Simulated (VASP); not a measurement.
Method: LDA (Ceperley-Alder, Perdew-Zunger) with spin-orbit coupling, VASP's LDA PAW potentials (set 64) (plane waves; VASP 6.6.1).

A VASP calculation is set up with these files.

INCAR:
```
! general
SYSTEM         =  Hg
PREC           =  Accurate
ENCUT          =  300
LREAL          =  F
LASPH          =  T

! electronic loop
EDIFF          =  1E-6
NELM           =  100
ALGO           =  Normal
LMAXMIX        =  6

! smearing
ISMEAR         =  -1
SIGMA          =  0.05

! functional
GGA_COMPAT     =  F

! spin
MAGMOM         =  18*0.0
LSORBIT        =  T
LNONCOLLINEAR  =  T

! ions
ISIF           =  2

! output
LWAVE          =  F
LCHARG         =  F
LORBIT         =  11
```

KPOINTS:
```
Automatic mesh
0
Gamma
3 3 3
0 0 0
```

### POSCAR
```
Hg
1
    6.0740500000     0.0000000000     0.0000000000
    0.0000000000     6.4834300000     0.0000000000
   -2.4900380000     0.0000000000     5.7289920000
Hg
6
Direct
  0.0000000000   0.0000000000   0.0000000000
  0.0000000000   0.5000000000   0.5000000000
  0.5831100000   0.3572700000   0.7398600000
  0.4168900000   0.6427300000   0.2601400000
  0.4168900000   0.8572700000   0.7601400000
  0.5831100000   0.1427300000   0.2398600000
```

POTCAR, in this order: Hg (LDA.64 set). Program: vasp_ncl.

The resulting files:

OUTCAR:
```
 ion  position               nearest neighbor table
   1  0.000  0.000  0.000-   3 3.34   4 3.34   6 3.38   5 3.38   6 3.54   5 3.54
   2  0.000  0.500  0.500-   5 3.34   6 3.34   3 3.38   4 3.38   4 3.54   3 3.54
   3  0.583  0.357  0.740-   4 3.32   1 3.34   2 3.38   5 3.41   5 3.41   6 3.42   6 3.42   2 3.54
  LATTYP: Found a simple monoclinic cell.
 ALAT       =     6.0740500000
 B/A-ratio  =     1.0673981940
 C/A-ratio  =     1.0284291751
 COS(beta)  =    -0.3986146204
 Subroutine PRICEL returns:
 Original cell was already a primitive cell.
 Subroutine GETGRP returns: Found  4 space group operations
The static configuration has the point symmetry S_2 .
 The point group associated with its full space group is C_2h.
The dynamic configuration has the point symmetry S_2 .
The overall configuration has the point symmetry S_2 .
 Subroutine INISYM returns: Found  4 space group operations
 Subroutine IBZKPT returns following result:
 Found     10 irreducible k-points:

 Following reciprocal coordinates:
            Coordinates               Weight
  0.000000  0.000000  0.000000      1.000000
  0.333333  0.000000 -0.000000      2.000000
  0.000000  0.333333  0.000000      2.000000
...
```

### OSZICAR
```
       N       E                     dE             d eps       ncg     rms          rms(c)
DAV:   1     0.402600835160E+03    0.40260E+03   -0.25654E+04  1736   0.985E+02
DAV:   2     0.159074573416E+02   -0.38669E+03   -0.36661E+03  1818   0.312E+02
DAV:   3    -0.514601718229E+01   -0.21053E+02   -0.20620E+02  1882   0.706E+01
DAV:   4    -0.536781507572E+01   -0.22180E+00   -0.22133E+00  1844   0.635E+00
DAV:   5    -0.536945171743E+01   -0.16366E-02   -0.16365E-02  1832   0.536E-01    0.107E+01
DAV:   6    -0.525926798545E+01    0.11018E+00   -0.29413E-01  1828   0.356E+00    0.702E+00
DAV:   7    -0.524961655005E+01    0.96514E-02   -0.19175E-02  1774   0.653E-01    0.437E+00
DAV:   8    -0.524418430737E+01    0.54322E-02   -0.15965E-02  1804   0.604E-01    0.515E-01
DAV:   9    -0.524352010225E+01    0.66421E-03   -0.41989E-03  1780   0.448E-01    0.788E-02
DAV:  10    -0.524353344707E+01   -0.13345E-04   -0.47505E-05  1882   0.353E-02    0.385E-02
DAV:  11    -0.524355013480E+01   -0.16688E-04   -0.81113E-06  1786   0.143E-02    0.140E-02
DAV:  12    -0.524355051897E+01   -0.38418E-06   -0.79643E-07  1082   0.707E-03
   1 F= -.52435505E+01 E0= -.52435486E+01  d E =-.393686E-05  mag=     0.0000    -0.0000     0.0000
```

File OUTCAR:
```
------------------------ aborting loop because EDIFF is reached ----------------------------------------
  FORCE on cell =-STRESS in cart. coord.  units (eV):
  Direction    XX          YY          ZZ          XY          YZ          ZX
  --------------------------------------------------------------------------------------
  Total       -5.8619629     -5.7911513     -5.2149212      0.0000000      0.0000000     -0.1484140
  in kB      -41.6286420    -41.1257744    -37.0336847      0.0000000      0.0000000     -1.0539598
  external PRESSURE =     -39.9293670 kB  Pullay stress =       0.0000000 kB
  volume of cell :      225.61
      direct lattice vectors                 reciprocal lattice vectors
     6.074050000  0.000000000  0.000000000     0.164634799  0.000000000  0.071556550
     0.000000000  6.483430000  0.000000000     0.000000000  0.154239346  0.000000000
    -2.490038000  0.000000000  5.728992000     0.000000000  0.000000000  0.174550776
 POSITION                                       TOTAL-FORCE (eV/Angst)
 -----------------------------------------------------------------------------------
      0.00000      0.00000      0.00000         0.000000      0.000000     -0.000000
     -1.24502      3.24172      2.86450         0.000000      0.000000     -0.000000
      1.69956      2.31634      4.23865         0.000495     -0.068037     -0.114370
      1.88445      4.16709      1.49034        -0.000495      0.068037      0.114370
      0.63943      5.55805      4.35484        -0.000495     -0.068037      0.114370
      2.94458      0.92538      1.37416         0.000495      0.068037     -0.114370
 -----------------------------------------------------------------------------------
    total drift:                                0.000000      0.000000      0.000000
  FREE ENERGIE OF THE ION-ELECTRON SYSTEM (eV)
  ---------------------------------------------------
  free  energy   TOTEN  =        -5.2435505190 eV

  energy  without entropy=       -5.2435465821  energy(sigma->0) =       -5.24354855

 total charge

# of ion       s       p       d       tot
------------------------------------------
    1        0.987   0.075   9.321  10.383
    2        0.987   0.075   9.321  10.383
    3        0.975   0.096   9.315  10.386
    4        0.975   0.096   9.315  10.386
    5        0.975   0.096   9.315  10.386
    6        0.975   0.096   9.315  10.386
--------------------------------------------------
tot          5.872   0.534  55.904  62.310

 magnetization (x)

# of ion       s       p       d       tot
------------------------------------------
    1        0.000   0.000  -0.000  -0.000
    2       -0.000  -0.000   0.000   0.000
    3       -0.000   0.000   0.000   0.000
    4       -0.000   0.000   0.000   0.000
    5        0.000  -0.000  -0.000  -0.000
    6        0.000  -0.000  -0.000  -0.000
--------------------------------------------------
tot          0.000   0.000   0.000   0.000

 magnetization (y)

# of ion       s       p       d       tot
------------------------------------------
    1       -0.000  -0.000  -0.000  -0.000
    2       -0.000  -0.000  -0.000  -0.000
    3        0.000   0.000   0.000   0.000
    4        0.000   0.000   0.000   0.000
    5        0.000   0.000   0.000   0.000
    6        0.000   0.000   0.000   0.000
--------------------------------------------------
tot          0.000   0.000  -0.000   0.000

 magnetization (z)

# of ion       s       p       d       tot
------------------------------------------
    1       -0.000  -0.000  -0.000  -0.000
    2        0.000   0.000   0.000   0.000
    3       -0.000  -0.000   0.000   0.000
    4       -0.000  -0.000   0.000   0.000
    5        0.000   0.000  -0.000  -0.000
    6        0.000   0.000  -0.000  -0.000
--------------------------------------------------
tot          0.000  -0.000   0.000   0.000

 Ion:    1  E_soc:     -0.4413900

 Ion:    2  E_soc:     -0.4413900

 Ion:    3  E_soc:     -0.4523264

 Ion:    4  E_soc:     -0.4523264

 Ion:    5  E_soc:     -0.4523264

 Ion:    6  E_soc:     -0.4523264
```
(Selected blocks of OUTCAR.)

OUTCAR:
```
 val. band max:       -1.1496691209   @ k =   0.0000   0.0000   0.0000

 cond. band min:      -0.0937557270   @ k =   0.3333   0.0000   0.3333


 Fermi energy:        -0.6351226740

 k-point     1 :       0.0000    0.0000    0.0000
  band No.  band energies     occupation
      1      -7.7197      1.00000
      2      -7.7197      1.00000
      3      -7.6000      1.00000
      4      -7.6000      1.00000
      5      -7.5949      1.00000
      6      -7.5949      1.00000
      7      -7.5540      1.00000
      8      -7.5540      1.00000
      9      -7.5281      1.00000
     10      -7.5281      1.00000
     11      -7.5232      1.00000
     12      -7.5232      1.00000
     13      -7.4883      1.00000
     14      -7.4883      1.00000
     15      -7.4739      1.00000
     16      -7.4739      1.00000
     17      -7.4567      1.00000
     18      -7.4567      1.00000
     19      -7.4374      1.00000
     20      -7.4374      1.00000
     21      -7.3937      1.00000
     22      -7.3937      1.00000
     23      -7.3580      1.00000
     24      -7.3580      1.00000
     25      -6.7408      1.00000
     26      -6.7408      1.00000
     27      -5.9654      1.00000
     28      -5.9654      1.00000
     29      -5.9276      1.00000
     30      -5.9276      1.00000
     31      -5.8440      1.00000
     32      -5.8440      1.00000
     33      -5.8119      1.00000
     34      -5.8119      1.00000
     35      -5.7995      1.00000
     36      -5.7995      1.00000
     37      -5.7443      1.00000
     38      -5.7443      1.00000
     39      -5.7138      1.00000
     40      -5.7138      1.00000
     41      -5.6835      1.00000
     42      -5.6835      1.00000
     43      -5.6237      1.00000
     44      -5.6237      1.00000
     45      -5.6042      1.00000
     46      -5.6042      1.00000
     47      -5.5644      1.00000
     48      -5.5644      1.00000
     49      -5.5588      1.00000
     50      -5.5588      1.00000
     51      -5.5025      1.00000
...
```

The structure comes from a computed database's Hg entry; how it stands against other phases isn't given here. The cell was not relaxed at this level and is stretched (external pressure about -40 kB). Real solid mercury is a metal: the gap between the band edges printed above belongs to this stretched cell, sampled only on a 3 × 3 × 3 mesh, which can miss band edges between its points. The run is one of a series of settings (GGA_COMPAT = .FALSE., LNONCOLLINEAR = .TRUE., LSORBIT = .TRUE., MAGMOM = 0.0 0.0 0.0 0.0 0.0 0.0 0.0 0.0 0.0 0.0 0.0 0.0 0.0 0.0 0.0 0.0 0.0 0.0, program vasp_ncl against the base run), some of them coarse on purpose.
